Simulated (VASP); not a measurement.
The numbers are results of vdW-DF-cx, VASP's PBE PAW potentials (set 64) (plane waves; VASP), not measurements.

The input files of a VASP run:

**INCAR**
```
EDIFF = 1E-7
ENCUT = 520
SYSTEM = IrO2
ALGO = Normal
NEDOS = 601
LWAVE = .FALSE.
LREAL = .FALSE.   ! projection in real space or not
LCHARG = .TRUE.
LEFG = .TRUE.
PREC = Accurate
LORBIT = 11   ! lm-projected
ISMEAR = -5   ! tetrahedra, Bloechl
GGA = CX
AGGAC = 0.0
NELM = 100   ! most electronic steps
LUSE_VDW = .TRUE.
LMAXMIX = 6
LASPH = .TRUE.   ! aspherical one-centre terms
ISIF = 2
```

KPOINTS:
```
Automatic mesh
0
Gamma
  8 8 11
```

**POSCAR**
```
IrO2
4.4966120
  1.0000001007   0.0000000000   0.0000000000
  0.0000000000   1.0000001007   0.0000000000
  0.0000000000   0.0000000000   0.7067683666
Ir O
2 4
direct
  1.0000000000   0.0000000000   0.0000000000
  0.5000000000   0.5000000000   0.5000000000
  0.3088136473   0.3088136473   1.0000000000
  0.8088136473   0.1911863527   0.5000000000
  0.1911863527   0.8088136473   0.5000000000
  0.6911863527   0.6911863527   0.0000000000
```

POTCAR, in this order: Ir O (PBE.64 set). Program: vasp_std.

Output of the run:

**OUTCAR**
```
 ion  position               nearest neighbor table
   1  0.000  0.000  0.000-   3 1.96   6 1.96   5 2.00   4 2.00   4 2.00   5 2.00
   2  0.500  0.500  0.500-   4 1.96   5 1.96   3 2.00   6 2.00   3 2.00   6 2.00
   3  0.309  0.309  0.000-   1 1.96   2 2.00   2 2.00
   4  0.809  0.191  0.500-   2 1.96   1 2.00   1 2.00
   5  0.191  0.809  0.500-   2 1.96   1 2.00   1 2.00
   6  0.691  0.691  0.000-   1 1.96   2 2.00   2 2.00
  LATTYP: Found a simple tetragonal cell.
 ALAT       =     4.4966124528
 C/A-ratio  =     0.7067682954
 Subroutine PRICEL returns:
 Original cell was already a primitive cell.
 Subroutine GETGRP returns: Found 16 space group operations
The static configuration has the point symmetry D_2h.
 The point group associated with its full space group is D_4h.
The dynamic configuration has the point symmetry D_2h.
 Subroutine INISYM returns: Found 16 space group operations
 Subroutine IBZKPT returns following result:
 Found     90 irreducible k-points:

 Following reciprocal coordinates:
            Coordinates               Weight
  0.000000  0.000000  0.000000      1.000000
  0.125000  0.000000  0.000000      4.000000
  0.250000  0.000000  0.000000      4.000000
...
```

**OSZICAR**
```
       N       E                     dE             d eps       ncg     rms          rms(c)
DAV:   1     0.486295960600E+03    0.48630E+03   -0.21633E+04  4508   0.167E+03
DAV:   2     0.225447738477E+02   -0.46375E+03   -0.45448E+03  4571   0.476E+02
DAV:   3    -0.372044367642E+02   -0.59749E+02   -0.58442E+02  6657   0.164E+02
DAV:   4    -0.394914281105E+02   -0.22870E+01   -0.22735E+01  5497   0.317E+01
DAV:   5    -0.395590529829E+02   -0.67625E-01   -0.67315E-01  6075   0.564E+00    0.495E+01
DAV:   6    -0.327125289017E+02    0.68465E+01   -0.49396E+01  6784   0.624E+01    0.226E+01
DAV:   7    -0.320414491292E+02    0.67108E+00   -0.62406E+00  6856   0.294E+01    0.148E+01
DAV:   8    -0.319188035724E+02    0.12265E+00   -0.62931E-01  7128   0.884E+00    0.928E-01
DAV:   9    -0.319151535536E+02    0.36500E-02   -0.30085E-02  5542   0.133E+00    0.484E-01
DAV:  10    -0.319131049404E+02    0.20486E-02   -0.72438E-03  6181   0.100E+00    0.141E-01
DAV:  11    -0.319130012970E+02    0.10364E-03   -0.12893E-03  5464   0.254E-01    0.482E-02
DAV:  12    -0.319130034284E+02   -0.21314E-05   -0.75673E-05  6655   0.120E-01    0.332E-02
DAV:  13    -0.319130039688E+02   -0.54039E-06   -0.13456E-05  5548   0.293E-02    0.463E-03
DAV:  14    -0.319130038739E+02    0.94814E-07   -0.46274E-07  5413   0.554E-03
   1 F= -.31913004E+02 E0= -.31913004E+02  d E =0.000000E+00
```

OUTCAR:
```
------------------------ aborting loop because EDIFF is reached ----------------------------------------
  FORCE on cell =-STRESS in cart. coord.  units (eV):
  Direction    XX          YY          ZZ          XY          YZ          ZX
  --------------------------------------------------------------------------------------
  Total       -0.0428778     -0.0428778      0.0849361      0.0000000      0.0000000      0.0000000
  in kB       -1.0690786     -1.0690786      2.1177240      0.0000000      0.0000000      0.0000000
  external PRESSURE =      -0.0068111 kB  Pullay stress =       0.0000000 kB
  volume of cell :       64.26
      direct lattice vectors                 reciprocal lattice vectors
     4.496612453  0.000000000  0.000000000     0.222389635  0.000000000  0.000000000
     0.000000000  4.496612453  0.000000000     0.000000000  0.222389635  0.000000000
     0.000000000  0.000000000  3.178063118     0.000000000  0.000000000  0.314657061
  FREE ENERGIE OF THE ION-ELECTRON SYSTEM (eV)
  ---------------------------------------------------
  free  energy   TOTEN  =       -31.9130038739 eV

  energy  without entropy=      -31.9130038739  energy(sigma->0) =      -31.91300387

 total charge

# of ion       s       p       d       tot
------------------------------------------
    1        0.621   0.824   6.868   8.312
    2        0.621   0.824   6.868   8.312
    3        1.548   3.445   0.000   4.993
    4        1.548   3.445   0.000   4.993
    5        1.548   3.445   0.000   4.993
    6        1.548   3.445   0.000   4.993
--------------------------------------------------
tot          7.435  15.428  13.735  36.597

 Electric field gradients after diagonalization (V/A^2)
 (convention: |V_zz| > |V_xx| > |V_yy|)
----------------------------------------------------------------------
 ion       V_xx      V_yy      V_zz     asymmetry (V_yy - V_xx)/ V_zz
----------------------------------------------------------------------
   1    -186.393   -24.885   211.278       0.764
   2    -186.393   -24.885   211.278       0.764
   3      55.322    41.474   -96.796       0.143
   4      55.322    41.474   -96.796       0.143
   5      55.322    41.474   -96.796       0.143
   6      55.322    41.474   -96.796       0.143
```
(Selected blocks of OUTCAR.)

OUTCAR:
```
 val. band max:        6.0589284850   @ k =   0.5000   0.3750   0.0909

 cond. band min:       5.9547143761   @ k =   0.5000   0.1250   0.2727


 Fermi energy:         6.0002150983

 k-point     1 :       0.0000    0.0000    0.0000
  band No.  band energies     occupation
      1     -15.1151      2.00000
      2     -13.8945      2.00000
      3     -12.8103      2.00000
      4     -12.8103      2.00000
      5      -3.7953      2.00000
      6      -3.5499      2.00000
      7      -1.9489      2.00000
      8      -1.9489      2.00000
      9      -1.8614      2.00000
     10       0.8369      2.00000
     11       1.1447      2.00000
     12       1.1447      2.00000
     13       2.4457      2.00000
     14       3.1330      2.00000
     15       3.1330      2.00000
     16       3.4263      2.00000
     17       3.5694      2.00000
     18       3.5694      2.00000
     19       3.6609      2.00000
     20       3.7263      2.00000
     21       3.8261      2.00000
     22       6.7528      0.00000
     23       7.2402      0.00000
     24      10.1380      0.00000
     25      10.1857      0.00000

 k-point     2 :       0.1250    0.0000    0.0000
  band No.  band energies     occupation
      1     -15.0536      2.00000
      2     -13.8867      2.00000
      3     -12.8934      2.00000
      4     -12.8479      2.00000
      5      -3.6349      2.00000
      6      -3.4289      2.00000
      7      -1.9358      2.00000
      8      -1.9279      2.00000
      9      -1.7545      2.00000
     10       0.7763      2.00000
     11       0.8763      2.00000
     12       0.9487      2.00000
     13       2.1319      2.00000
     14       2.6067      2.00000
     15       2.8951      2.00000
     16       3.6272      2.00000
     17       3.6542      2.00000
     18       3.7164      2.00000
     19       3.8724      2.00000
     20       4.0060      2.00000
     21       4.0541      2.00000
     22       7.0092      0.00000
     23       7.1344      0.00000
...
```

For a metal the tetrahedron method with Blöchl corrections gives inexact stress and forces. Unless said otherwise, spin-orbit coupling is left out, though it shifts the bands of the heavy elements here.

The compound is IrO2 in the rutile structure. It was relaxed first.
